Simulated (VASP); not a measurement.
These are RPBE GGA, VASP's PBE PAW potentials (set 64) (plane waves; VASP 6.6.1) values and carry that method's errors.

A VASP calculation is set up with these files.

POSCAR:
```
Zn atom
1
   12.0000000000     0.0000000000     0.0000000000
    0.0000000000    12.5000000000     0.0000000000
    0.0000000000     0.0000000000    13.0000000000
Zn
1
Direct
  0.0000000000   0.0000000000   0.0000000000
```

### INCAR
```
SYSTEM = Zn atom
PREC = Normal
ENCUT = 520
EDIFF = 1E-6
NELM = 200
ALGO = All
LREAL = .FALSE.
LASPH = .TRUE.
ISMEAR = 0
SIGMA = 0.01
GGA = RP
LMAXMIX = 4
ISPIN = 2
MAGMOM = 0
LORBIT = 10
LWAVE = .FALSE.
LCHARG = .FALSE.
ISYM = 0
NUPDOWN = 0
```

**KPOINTS**
```
Automatic mesh
0
Gamma
1 1 1
0 0 0
```

POTCAR, in this order: Zn (PBE.64 set). Program: vasp_gam. Read from the step before: WAVECAR.

Output of the run:

OUTCAR:
```
 ion  position               nearest neighbor table
   1  0.000  0.000  0.000-
 Subroutine IBZKPT returns following result:
 Found      1 irreducible k-points:

 Following reciprocal coordinates:
            Coordinates               Weight
  0.000000  0.000000  0.000000      1.000000
   k-points           NKPTS =      1   k-points in BZ     NKDIM =      1   number of bands    NBANDS=     10
   number of dos      NEDOS =    301   number of ions     NIONS =      1
   total plane-waves  NPLWV = 392000
   dimension x,y,z NGX =    70 NGY =   70 NGZ =   80
   dimension x,y,z NGXF=   140 NGYF=  140 NGZF=  160
   ions per type =               1
   PREC   = normal    normal or accurate (medium, high low for compatibility)
   ISTART =      1    job   : 0-new  1-cont  2-samecut
   ICHARG =      0    charge: 1-file 2-atom 10-const
   ISPIN  =      2    spin polarized calculation?
   LNONCOLLINEAR =      F non collinear calculations
   LSORBIT =      F    spin-orbit coupling
   INIWAV =      1    electr: 0-lowe 1-rand  2-diag
   ENCUT  =  520.0 eV  38.22 Ry    6.18 a.u.  22.31 23.24 24.17*2*pi/ulx,y,z
   NELM   =    200;   NELMIN=  2; NELMDL=  0     # of ELM steps
   EDIFF  = 0.1E-05   stopping-criterion for ELM
   LREAL  =      F    real-space projection
   NLSPLINE    = F    spline interpolate recip. space projectors
   LMAXMIX     =    4 max onsite mixed and CHGCAR
   VOSKOWN=      0    Vosko Wilk Nusair interpolation
   EDIFFG = 0.1E-04   stopping-criterion for IOM
   NSW    =      0    number of steps for IOM
   NBLOCK =      1;   KBLOCK =      1    inner block; outer block
   IBRION =     -1    ionic relax: 0-MD 1-quasi-New 2-CG
   NFREE  =      0    steps in history (QN), initial steepest desc. (CG)
   ISIF   =      2    stress and relaxation
   ISYM   =      0    0-nonsym 1-usesym 2-fastsym
   TEIN   =    0.0    initial temperature
   TEBEG  =    0.0;   TEEND  =   0.0 temperature during run
   SMASS  =  -3.00    Nose mass-parameter (am)
   PSTRESS=    0.0 pullay stress
   NELECT =      12.0000    total number of electrons
...
```

**OSZICAR**
```
       N       E                     dE             d eps       ncg     rms           ort
SDA:   1    -0.904770665989E-02   -0.90477E-02    0.00000E+00    10   0.828E-02   0.000E+00
CGA:   2    -0.106443452034E-01   -0.15966E-02   -0.15967E-02    10   0.326E-02   0.806E-05
CGA:   3    -0.112520086336E-01   -0.60766E-03   -0.60769E-03    10   0.319E-03   0.782E-05
CGA:   4    -0.113824870202E-01   -0.13048E-03   -0.12992E-03    10   0.671E-04   0.279E-05
CGA:   5    -0.114055254194E-01   -0.23038E-04   -0.23091E-04    10   0.389E-04  -0.356E-06
CGA:   6    -0.114131357102E-01   -0.76103E-05   -0.76223E-05    10   0.754E-05   0.377E-06
CGA:   7    -0.114161279812E-01   -0.29923E-05   -0.29962E-05    10   0.129E-05  -0.256E-07
CGA:   8    -0.114165164721E-01   -0.38849E-06   -0.39386E-06    10   0.451E-06  -0.860E-07
   1 F= -.11416516E-01 E0= -.11416516E-01  d E =-.329787E-13  mag=    -0.0000
```

File OUTCAR:
```
------------------------ aborting loop because EDIFF is reached ----------------------------------------
  FORCE on cell =-STRESS in cart. coord.  units (eV):
  Direction    XX          YY          ZZ          XY          YZ          ZX
  --------------------------------------------------------------------------------------
  Total       -0.0021909      0.0049704      0.0019112     -0.0000000      0.0000000     -0.0000000
  in kB       -0.0018001      0.0040838      0.0015703     -0.0000000      0.0000000     -0.0000000
  external PRESSURE =       0.0012847 kB  Pullay stress =       0.0000000 kB
  volume of cell :     1950.00
      direct lattice vectors                 reciprocal lattice vectors
    12.000000000  0.000000000  0.000000000     0.083333333  0.000000000  0.000000000
     0.000000000 12.500000000  0.000000000     0.000000000  0.080000000  0.000000000
     0.000000000  0.000000000 13.000000000     0.000000000  0.000000000  0.076923077
 POSITION                                       TOTAL-FORCE (eV/Angst)
 -----------------------------------------------------------------------------------
      0.00000      0.00000      0.00000        -0.000000     -0.000000      0.000000
 -----------------------------------------------------------------------------------
    total drift:                               -0.000000     -0.000000      0.000000
  FREE ENERGIE OF THE ION-ELECTRON SYSTEM (eV)
  ---------------------------------------------------
  free  energy   TOTEN  =        -0.0114165165 eV

  energy  without entropy=       -0.0114165165  energy(sigma->0) =       -0.01141652

 total charge

# of ion       s       p       d       tot
------------------------------------------
    1        0.870   0.000   9.737  10.608

 magnetization (x)

# of ion       s       p       d       tot
------------------------------------------
    1       -0.000  -0.000   0.000   0.000
```
(Selected blocks of OUTCAR.)

The atom is in its closed-shell ground state, with the 3d and 4s shells full and no moment.

The cell is a free atom in a box.
